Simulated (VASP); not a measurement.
Input for VASP

### POSCAR
```
PbF2
1
    0.0000000000     3.0294000000     3.0294000000
    3.0294000000     0.0000000000     3.0294000000
    3.0294000000     3.0294000000     0.0000000000
Pb F
1 2
Selective dynamics
Direct
 -0.0115534429   0.0115534429   0.0280583614 F F F
  0.2500000000   0.2500000000   0.2500000000 F F F
  0.7500000000   0.7500000000   0.7500000000 F F F
```

### INCAR
```
SYSTEM = PbF2
PREC = Accurate
ENCUT = 520
EDIFF = 1E-6
NELM = 100
ALGO = Normal
LREAL = .FALSE.
LASPH = .TRUE.
ISMEAR = 0
SIGMA = 0.05
GGA = PE
LMAXMIX = 4
LWAVE = .FALSE.
LCHARG = .FALSE.
ISIF = 2
IBRION = 2
NSW = 40
EDIFFG = -0.01
```

**KPOINTS**
```
Automatic mesh
0
Gamma
5 5 5
0 0 0
```

POTCAR, in this order: Pb_d F (PBE.64 set). Program: vasp_std.

The run wrote:

**standard output**
```
 POSCAR found type information on POSCAR PbF
 POSCAR found :  2 types and       3 ions
 Reading from existing POTCAR
 Reading from existing POTCAR
 LDA part: xc-table for (Slater+PW92), standard interpolation
 POSCAR, INCAR and KPOINTS ok, starting setup
 WAVECAR not read
 entering main loop
       N       E                     dE             d eps       ncg     rms          rms(c)
DAV:   1     0.309355176257E+03    0.30936E+03   -0.14995E+04  1404   0.177E+03
DAV:   2     0.105167067520E+02   -0.29884E+03   -0.28874E+03  1642   0.454E+02
DAV:   3    -0.155695930019E+02   -0.26086E+02   -0.25883E+02  1622   0.151E+02
DAV:   4    -0.163780926957E+02   -0.80850E+00   -0.80771E+00  1512   0.280E+01
DAV:   5    -0.164065887758E+02   -0.28496E-01   -0.28495E-01  1566   0.523E+00    0.812E+00
DAV:   6    -0.143586568189E+02    0.20479E+01   -0.10964E+01  1766   0.271E+01    0.285E+00
DAV:   7    -0.143454030007E+02    0.13254E-01   -0.49889E-01  1414   0.478E+00    0.160E+00
DAV:   8    -0.143373437132E+02    0.80593E-02   -0.11174E-01  1408   0.396E+00    0.490E-01
DAV:   9    -0.143351314376E+02    0.22123E-02   -0.21443E-02  1552   0.109E+00    0.107E-01
DAV:  10    -0.143363385202E+02   -0.12071E-02   -0.20433E-03  1404   0.543E-01    0.349E-02
DAV:  11    -0.143363052580E+02    0.33262E-04   -0.16197E-04  1480   0.148E-01    0.177E-02
DAV:  12    -0.143363142116E+02   -0.89537E-05   -0.86313E-05  1632   0.998E-02    0.121E-02
DAV:  13    -0.143363127491E+02    0.14625E-05   -0.20824E-05  1456   0.488E-02    0.251E-03
DAV:  14    -0.143363128095E+02   -0.60362E-07   -0.12306E-06  1134   0.899E-03
   1 F= -.14336313E+02 E0= -.14336313E+02  d E =-.143363E+02
 curvature:   0.00 expect dE= 0.000E+00 dE for cont linesearch  0.000E+00
 trial: gam= 0.00000 g(F)=  0.000E+00 g(S)=  0.000E+00 ort = 0.000E+00 (trialstep = 0.100E+01)
 search vector abs. value=  0.100E-09
 reached required accuracy - stopping structural energy minimisation
```

File OUTCAR:
```
------------------------ aborting loop because EDIFF is reached ----------------------------------------
  FORCE on cell =-STRESS in cart. coord.  units (eV):
  Direction    XX          YY          ZZ          XY          YZ          ZX
  --------------------------------------------------------------------------------------
  Total       -0.5562479     -0.5991866     -0.6081576      0.0408656      0.0000000      0.0000000
  in kB      -16.0279923    -17.2652472    -17.5237417      1.1775221      0.0000000      0.0000000
  external PRESSURE =     -16.9389937 kB  Pullay stress =       0.0000000 kB
  volume of cell :       55.60
      direct lattice vectors                 reciprocal lattice vectors
     0.000000000  3.029400000  3.029400000    -0.165049185  0.165049185  0.165049185
     3.029400000  0.000000000  3.029400000     0.165049185 -0.165049185  0.165049185
     3.029400000  3.029400000  0.000000000     0.165049185  0.165049185 -0.165049185
 POSITION                                       TOTAL-FORCE (eV/Angst)
 -----------------------------------------------------------------------------------
      0.12000      3.07940      3.02940        -0.095947     -0.041737      0.000000
      1.51470      1.51470      1.51470         0.047973      0.020869      0.013397
      4.54410      4.54410      4.54410         0.047973      0.020869     -0.013397
 -----------------------------------------------------------------------------------
    total drift:                                0.000404      0.000074     -0.000000
  FREE ENERGIE OF THE ION-ELECTRON SYSTEM (eV)
  ---------------------------------------------------
  free  energy   TOTEN  =       -14.3363128095 eV

  energy  without entropy=      -14.3363128095  energy(sigma->0) =      -14.33631281

 reached required accuracy - stopping structural energy minimisation
```
(Selected blocks of OUTCAR.)

Problem. The run ends quietly. Is anything wrong with it?

Solution. The cause: selective dynamics freezes every atom. The run ends without an error. Against the sound run, the energy per atom (σ→0) rises by 0.002 eV/atom; the pressure rises by 0.31 GPa; the largest force rises by 0.103 eV/Å; the band gap decreases by 0.01 eV. To mend it, correct POSCAR.
File POSCAR:
```
PbF2
1
    0.0000000000     3.0294000000     3.0294000000
    3.0294000000     0.0000000000     3.0294000000
    3.0294000000     3.0294000000     0.0000000000
Pb F
1 2
Direct
 -0.0115534429   0.0115534429   0.0280583614
  0.2500000000   0.2500000000   0.2500000000
  0.7500000000   0.7500000000   0.7500000000
```
The mended run (PBE GGA, plane waves, VASP's PBE PAW potentials (set 64)) converges, and its OSZICAR ends with
```
   8 F= -.14342595E+02 E0= -.14342595E+02  d E =-.406509E-03
```

The compound is PbF2 in the fluorite structure, the β form. The cell was not relaxed at this level, atoms are displaced from their ideal sites.
